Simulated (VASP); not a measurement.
Cost and result of VASP (PAW) for the lattice constant a of LaAlO₃ (cubic perovskite). Static lattice. The cost counts the five points of the equation of state, with the same mesh and cut-off for every level. With PBE it took about 80 core-seconds. Times come from single runs on busy shared machines, so they are rough: good to a factor of about 2.

```tsv
level	k-mesh	cut-off (eV)	lattice constant a (Å)	cost over PBE
LDA	6×6×6	520	…	within a factor of 2
PBE	6×6×6	520	3.812	reference
PBEsol	6×6×6	520	3.772	within a factor of 2
SCAN	6×6×6	520	3.780	about 4 times
r2SCAN	6×6×6	520	…	about 4 times
```

### Question
Complete the blanks.

### Answer

- LDA, lattice constant a (Å): 3.742
- r2SCAN, lattice constant a (Å): 3.785

Left out are levels that failed, ran on another kind of processor or have no fit band path; at most nine are shown.

The compound is LaAlO3 in the cubic perovskite structure, the ideal cubic form; the compound distorts at low or room temperature.
